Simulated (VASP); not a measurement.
# HoSbTe3 (Pm-3m) in VASP: further runs

HoSbTe3 is run at these levels: PBE; tasks: single point, relaxation of cell and atoms.

Program: VASP 6.6.1. These are calculated values, not measurements. Logs are shortened: lines on timing, memory, paths and dates and some standing lists are left out, and cuts for length are marked.

### Step 1. The cell of the first run

The structure is cubic, space group Pm-3m (No. 221). Conventional cell: a = 5.390 Å, b = 5.390 Å, c = 5.390 Å, α = 90.00°, β = 90.00°, γ = 90.00°. Within 3.6 Å of Ho (site symmetry m-3m) lie 6 Te at 2.70 Å. Within 5.0 Å of Sb (site symmetry m-3m) lie 12 Te at 3.81 Å and 8 Ho at 4.67 Å. Te (site symmetry 4/mmm) has 2 Ho at 2.70 Å within 3.6 Å.

The cell was built from a structure type or drawn by symmetry, and may not be a known phase.

### Step 2. Single point, PBE

File INCAR:

```
SYSTEM = HoSbTe3
PREC = Accurate
ENCUT = 500
EDIFF = 1E-6
ISMEAR = 0
SIGMA = 0.1
LREAL = .FALSE.
LASPH = .TRUE.
NELM = 200
ALGO = Normal
ISIF = 2
LWAVE = .FALSE.
LCHARG = .TRUE.
GGA = PE
LELF = .TRUE.
LVHAR = .TRUE.
NBANDS = 24
GGA_COMPAT = .FALSE.
LMAXMIX = 6
```

File KPOINTS:

```
regular mesh
0
G
  4 4 4
  0 0 0
```

File POSCAR:

```
HoSbTe3
1.0
    5.3904970600      0.0000000000      0.0000000000
    0.0000000000      5.3904970600      0.0000000000
    0.0000000000      0.0000000000      5.3904970600
Ho Sb Te
1 1 3
Direct
    0.5000000000      0.5000000000      0.5000000000
    0.0000000000      0.0000000000      0.0000000000
    0.0000000000      0.5000000000      0.5000000000
    0.5000000000      0.0000000000      0.5000000000
    0.5000000000      0.5000000000      0.0000000000
```

Potentials or basis: VASP PAW PBE potentials, release 64 (Ho_3, Sb, Te), 4f in core.

On the command line:

```
$ cat potpaw_PBE.64/Ho_3/POTCAR potpaw_PBE.64/Sb/POTCAR potpaw_PBE.64/Te/POTCAR > POTCAR
$ mpirun -np 1 vasp_std > vasp.out
```

OUTCAR:

```text
SYSTEM = HoSbTe3
   PREC = Accurate
   ENCUT = 500
   EDIFF = 1E-6
   ISMEAR = 0
   LREAL = .FALSE.
   LASPH = .TRUE.
   NELM = 200
   ISIF = 2
   GGA = PE

 ion  position               nearest neighbor table
   1  0.500  0.500  0.500-   3 2.70   4 2.70   5 2.70   5 2.70   4 2.70   3 2.70
   2  0.000  0.000  0.000-
   3  0.000  0.500  0.500-   1 2.70   1 2.70
   4  0.500  0.000  0.500-   1 2.70   1 2.70
   5  0.500  0.500  0.000-   1 2.70   1 2.70

  LATTYP: Found a simple cubic cell.
 ALAT       =     5.3904970600

  Lattice vectors:

 A1 = (   5.3904970600,   0.0000000000,   0.0000000000)
 A2 = (   0.0000000000,   5.3904970600,   0.0000000000)
 A3 = (   0.0000000000,   0.0000000000,   5.3904970600)

Analysis of symmetry for initial positions (statically):
=====================================================================
 Subroutine PRICEL returns:
 Original cell was already a primitive cell.

 Routine SETGRP: Setting up the symmetry group for a
 simple cubic supercell.

 Subroutine GETGRP returns: Found 48 space group operations
 (whereof 48 operations were pure point group operations)
 out of a pool of 48 trial point group operations.

The static configuration has the point symmetry O_h .

Analysis of symmetry for dynamics (positions and initial velocities):
=====================================================================
 Subroutine PRICEL returns:
 Original cell was already a primitive cell.

 Routine SETGRP: Setting up the symmetry group for a
 simple cubic supercell.

 Subroutine GETGRP returns: Found 48 space group operations
 (whereof 48 operations were pure point group operations)
 out of a pool of 48 trial point group operations.

The dynamic configuration has the point symmetry O_h .

 Subroutine INISYM returns: Found 48 space group operations
 (whereof 48 operations are pure point group operations),
 and found     1 'primitive' translations

----------------------------------------------------------------------------------------

                                     Primitive cell

  volume of cell :     156.6341

  direct lattice vectors                    reciprocal lattice vectors
     5.390497060  0.000000000  0.000000000     0.185511649  0.000000000  0.000000000
     0.000000000  5.390497060  0.000000000     0.000000000  0.185511649  0.000000000
     0.000000000  0.000000000  5.390497060     0.000000000  0.000000000  0.185511649

  length of vectors
     5.390497060  5.390497060  5.390497060     0.185511649  0.185511649  0.185511649

  position of ions in fractional coordinates (direct lattice)
     0.500000000  0.500000000  0.500000000
     0.000000000  0.000000000  0.000000000
     0.000000000  0.500000000  0.500000000
     0.500000000  0.000000000  0.500000000
     0.500000000  0.500000000  0.000000000

  ion indices of the primitive-cell ions
   primitive index   ion index
                 1           1
                 2           2
                 3           3
                 4           4
                 5           5

----------------------------------------------------------------------------------------

 KPOINTS: regular mesh

Automatic generation of k-mesh.
 Grid dimensions read from file:
 generate k-points for:    4    4    4

 Generating k-lattice:

  Cartesian coordinates                     Fractional coordinates (reciprocal lattice)
     0.046377912  0.000000000  0.000000000     0.250000000  0.000000000  0.000000000
     0.000000000  0.046377912  0.000000000     0.000000000  0.250000000  0.000000000
     0.000000000  0.000000000  0.046377912     0.000000000  0.000000000  0.250000000

  Length of vectors
     0.046377912  0.046377912  0.046377912

  Shift w.r.t. Gamma in fractional coordinates (k-lattice)
     0.000000000  0.000000000  0.000000000

 Subroutine IBZKPT returns following result:
 ===========================================

 Found     10 irreducible k-points:

 Following reciprocal coordinates:
            Coordinates               Weight
  0.000000  0.000000  0.000000      1.000000
  0.250000  0.000000  0.000000      6.000000
  0.500000  0.000000  0.000000      3.000000
  0.250000  0.250000  0.000000     12.000000
  0.500000  0.250000  0.000000     12.000000
  0.500000  0.500000  0.000000      3.000000
  0.250000  0.250000  0.250000      8.000000
  0.500000  0.250000  0.250000     12.000000
  0.500000  0.500000  0.250000      6.000000
  0.500000  0.500000  0.500000      1.000000
   k-points           NKPTS =     10   k-points in BZ     NKDIM =     10   number of bands    NBANDS=     24
   number of dos      NEDOS =    301   number of ions     NIONS =      5
   total plane-waves  NPLWV =  64000
   dimension x,y,z NGX =    40 NGY =   40 NGZ =   40
   dimension x,y,z NGXF=    80 NGYF=   80 NGZF=   80
   ions per type =               1   1   3
   NGX,Y,Z   is equivalent  to a cutoff of  12.34, 12.34, 12.34 a.u.
   NGXF,Y,Z  is equivalent  to a cutoff of  24.67, 24.67, 24.67 a.u.
 SYSTEM =  HoSbTe3
   PREC   = accura    normal or accurate (medium, high low for compatibility)
   ISTART =      0    job   : 0-new  1-cont  2-samecut
   ICHARG =      2    charge: 1-file 2-atom 10-const
   ISPIN  =      1    spin polarized calculation?
   LNONCOLLINEAR =      F non collinear calculations
   LSORBIT =      F    spin-orbit coupling
   LASPH  =      T    aspherical Exc in radial PAW
   ENCUT  =  500.0 eV  36.75 Ry    6.06 a.u.   9.83  9.83  9.83*2*pi/ulx,y,z
   NELM   =    200;   NELMIN=  2; NELMDL= -5     # of ELM steps
   EDIFF  = 0.1E-05   stopping-criterion for ELM
   LREAL  =      F    real-space projection
   EDIFFG = 0.1E-04   stopping-criterion for IOM
   NSW    =      0    number of steps for IOM
   IBRION =     -1    ionic relax: 0-MD 1-quasi-New 2-CG
   NFREE  =      0    steps in history (QN), initial steepest desc. (CG)
   ISIF   =      2    stress and relaxation
   ISYM   =      2    0-nonsym 1-usesym 2-fastsym
   POTIM  = 0.5000    time-step for ionic-motion
   TEBEG  =    0.0;   TEEND  =   0.0 temperature during run
   PSTRESS=    0.0 pullay stress
   NELECT =      32.0000    total number of electrons
   NUPDOWN=      -1.0000    fix difference up-down
   EMIN   =  10.00;   EMAX   =-10.00  energy-range for DOS
   EFERMI =   0.00;   METHOD = LEGACY
   ISMEAR =     0;   SIGMA  =   0.10  broadening in eV -4-tet -1-fermi 0-gaus
   EFERMI_NEDOS =   21; number of points for ismear=-14 and -15
   IALGO  =     38    algorithm
   IMIX   =      4    mixing-type and parameters
     AMIX     =   0.40;   BMIX     =  1.00
     AMIX_MAG =   1.60;   BMIX_MAG =  1.00
  volume/ion in A,a.u.               =      31.33       211.40
  Fermi-wavevector in a.u.,A,eV,Ry     =   0.964190  1.822055 12.648827  0.929663
  Thomas-Fermi vector in A             =   2.093800
   LORBIT       =      0    0 simple, 1 ext, 2 COOP (PROOUT), +10 PAW based schemes
   GGA     = PE    functional components
   LHFCALC =     F    Hartree Fock is set to
   AEXX    =    0.0000 exact exchange contribution
   IVDW    =     0    specifies the selected vdW correction
   LEPSILON=     F    determine dielectric tensor
   LRPA    =     F    only Hartree local field effects (RPA)
 non-spin polarized calculation
 Gauss-broadening in eV      SIGMA  =   0.10
  energy-cutoff  :      500.00
  volume of cell :      156.63
 maximum number of plane-waves:      4012
 NGX is ok and might be reduce to    40
   NGX = 19   NGY = 19   NGZ = 19

 number of electron      32.0000004 magnetization

 Free energy of the ion-electron system (eV)
  ---------------------------------------------------
  ext. energy  EPLUGINS =         0.00000000
  ---------------------------------------------------
  free energy    TOTEN  =       -16.92239578 eV

  energy without entropy =      -16.89485229  energy(sigma->0) =      -16.90862404

 E-fermi :   5.2602     XC(G=0):  -9.4437

 val. band max:        5.1798496858   @ k =   0.5000   0.2500   0.0000
 cond. band min:       5.2794764770   @ k =   0.2500   0.2500   0.0000
 fundamental gap:      0.0996267912
 Fermi energy:         5.2602098396

 k-point     1 :       0.0000    0.0000    0.0000
  band No.  band energies     occupation
      1     -17.8149      2.00000
      2     -17.8149      2.00000
      3     -17.8149      2.00000
      4      -6.6618      2.00000
      5      -5.0444      2.00000
      6      -5.0444      2.00000
[... 16 lines left out ...]
     23       9.0983      0.00000
     24       9.0983      0.00000

 k-point     2 :       0.2500    0.0000    0.0000
  band No.  band energies     occupation
      1     -17.8224      2.00000
      2     -17.8137      2.00000
      3     -17.8137      2.00000
      4      -6.4148      2.00000
      5      -5.0519      2.00000
      6      -5.0303      2.00000
[... 16 lines left out ...]
     23       9.7564      0.00000
     24       9.9370      0.00000

 k-point     3 :       0.5000    0.0000    0.0000
  band No.  band energies     occupation
      1     -17.8298      2.00000
      2     -17.8125      2.00000
      3     -17.8125      2.00000
      4      -6.0814      2.00000
      5      -5.1821      2.00000
      6      -5.0161      2.00000
[... 16 lines left out ...]
     23       9.9928      0.00000
     24      10.6696      0.00000
[... 136 lines left out ...]
 k-point     9 :       0.5000    0.5000    0.2500
  band No.  band energies     occupation
      1     -17.8260      2.00000
      2     -17.8260      2.00000
      3     -17.8175      2.00000
      4      -5.2396      2.00000
      5      -4.8868      2.00000
      6      -4.8868      2.00000
[... 16 lines left out ...]
     23      11.1416      0.00000
     24      11.7030      0.00000

 k-point    10 :       0.5000    0.5000    0.5000
  band No.  band energies     occupation
      1     -17.8248      2.00000
      2     -17.8248      2.00000
      3     -17.8248      2.00000
      4      -4.8464      2.00000
      5      -4.8464      2.00000
      6      -4.8464      2.00000
[... 16 lines left out ...]
     23      10.7573      0.00000
     24      10.7573      0.00000

------------------------ aborting loop because EDIFF is reached ----------------------------------------

  FORCE on cell =-STRESS in cart. coord.  units (eV):
  Direction    XX          YY          ZZ          XY          YZ          ZX
  --------------------------------------------------------------------------------------
  -------------------------------------------------------------------------------------
  Total       11.0834036     11.0834036     11.0834036      0.0000000      0.0000000      0.0000000
  in kB      113.3697760    113.3697760    113.3697760      0.0000000      0.0000000      0.0000000
  external PRESSURE =     113.3697760 kB  Pullay stress =       0.0000000 kB

 VOLUME and BASIS-vectors are now :
 -----------------------------------------------------------------------------
  energy-cutoff  :      500.00
  volume of cell :      156.63
      direct lattice vectors                 reciprocal lattice vectors
     5.390497060  0.000000000  0.000000000     0.185511649  0.000000000  0.000000000
     0.000000000  5.390497060  0.000000000     0.000000000  0.185511649  0.000000000
     0.000000000  0.000000000  5.390497060     0.000000000  0.000000000  0.185511649

 POSITION                                       TOTAL-FORCE (eV/Angst)
 -----------------------------------------------------------------------------------
      2.69525      2.69525      2.69525         0.000000      0.000000      0.000000
      0.00000      0.00000      0.00000         0.000000      0.000000      0.000000
      0.00000      2.69525      2.69525         0.000000      0.000000      0.000000
      2.69525      0.00000      2.69525         0.000000      0.000000      0.000000
      2.69525      2.69525      0.00000         0.000000      0.000000      0.000000
 -----------------------------------------------------------------------------------
    total drift:                                0.000000     -0.000000     -0.000000

  FREE ENERGIE OF THE ION-ELECTRON SYSTEM (eV)
  ---------------------------------------------------
  free  energy   TOTEN  =       -16.9223957849 eV

  energy  without entropy=      -16.8948522936  energy(sigma->0) =      -16.90862404
```

It took 33 s on 1 thread of Intel Xeon Platinum 8559C (Emerald Rapids), shared host; peak memory 0.26 GiB.

What came out:

```yaml
Free_energy: -16.9224 eV
Pressure: 11.3 GPa
Band_gap_on_the_k_mesh: zero (bands 16 and 17 overlap by 0.96 eV)
```

Caveat: the cell stands under pressure; spin-orbit coupling is left out, which moves the levels of the heavy elements; the 4f electrons are frozen in the core, so they carry no moment and show no levels. Spin polarisation is off, so any magnetic state and its effect on volume and gap are missing.

### Step 3. Single point, PBE

This run uses another cell than the first one, of 38.36 Å³/atom.

File INCAR:

```
PREC = Accurate
ENCUT = 500
EDIFF = 1E-6
ISMEAR = 0
SIGMA = 0.1
LREAL = F
LASPH = T
NELM = 200
ALGO = Normal
ISIF = 2
LWAVE = F
LCHARG = F
GGA = PE
NBANDS = 24
GGA_COMPAT = F
LMAXMIX = 6
```

File KPOINTS:

```
Automatic mesh
0
Gamma
  4 4 4
```

POSCAR: that of step 2 with these lines changed.

```diff
@@ -2,5 +2,5 @@
 1.0
-    5.3904970600      0.0000000000      0.0000000000
-    0.0000000000      5.3904970600      0.0000000000
-    0.0000000000      0.0000000000      5.3904970600
+    5.7670479357      0.0000000000      0.0000000000
+    0.0000000000      5.7670479357      0.0000000000
+    0.0000000000      0.0000000000      5.7670479357
 Ho Sb Te
```

Potentials or basis: VASP PAW PBE potentials, release 64 (Ho_3, Sb, Te), 4f in core.

On the command line:

```
$ cat potpaw_PBE.64/Ho_3/POTCAR potpaw_PBE.64/Sb/POTCAR potpaw_PBE.64/Te/POTCAR > POTCAR
$ mpirun -np 1 vasp_std > vasp.out
```

Run time: 36 s. Hardware: 1 thread of Intel Xeon Platinum 8559C (Emerald Rapids), shared host; peak memory 0.28 GiB.

The run converged. Its results:

```yaml
Free_energy: -17.9806 eV
Pressure: 0.2 GPa
Band_gap_on_the_k_mesh: zero (bands 16 and 17 overlap by 0.66 eV)
```

Levels at points of the mesh, in eV from the Fermi level:
```tsv
k point	band 14	band 15	band 16	band 17	band 18	band 19
(0.00, 0.00, 0.00)	-0.40	-0.40	-0.40	1.30	1.30	1.30
(0.50, 0.00, 0.00)	-0.95	-0.48	-0.04	-0.04	0.41	0.41
(0.50, 0.50, 0.00)	-1.58	-1.35	-0.49	0.58	0.97	0.97
(0.50, 0.50, 0.50)	0.61	0.61	0.61	0.78	0.78	0.78
```

Caveat: spin-orbit coupling is left out, which moves the levels of the heavy elements; the 4f electrons are frozen in the core, so they carry no moment and show no levels. Spin polarisation is off, so any magnetic state and its effect on volume and gap are missing.

(Part 1 of 2 ends here.)
